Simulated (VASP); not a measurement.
The cell holds one PtSe2 (1T layered) monolayer, with vacuum along c. Ionisation potential and electron affinity count from the cell's own band edges, surface states included. HSE06 is taken at the same geometry.

Consider the following.

```
CELL_PARAMETERS angstrom
      3.74967     0.00000     0.00000
     -1.87484     3.24731     0.00000
      0.00000     0.00000    22.68120
ATOMIC_POSITIONS crystal
  Se 0.66667 0.33333 0.44234
  Se 0.33333 0.66667 0.55766
  Pt 0.00000 0.00000 0.50000
```

All values below come from PBE GGA, VASP's PBE PAW potentials (set 64) (plane waves; VASP). Numerical set-up: 400 eV cut-off, 12×12×1 Γ-centred mesh, Gaussian smearing of 0.050 eV, potentials Se Pt.

Problem. Predict its energy to cut it from the bulk, per area, ionisation potential, electron affinity, ionisation potential (HSE06), electron affinity (HSE06), HSE06 gap on the mesh.

Solution. 
The energy to cut it from the bulk, per area is roughly 0.4 meV/Å², close to nothing: PBE lacks the dispersion forces that hold the layers together, so real layers bind far more strongly. The ionisation potential is 5.73 eV, the electron affinity is 4.34 eV and the ionisation potential (HSE06) comes out as 6.25 eV. The electron affinity (HSE06) comes out as 4.24 eV and the HSE06 gap on the mesh is 2.01 eV.

The cell is a sheet with vacuum, built from PtSe2 (1T layered).
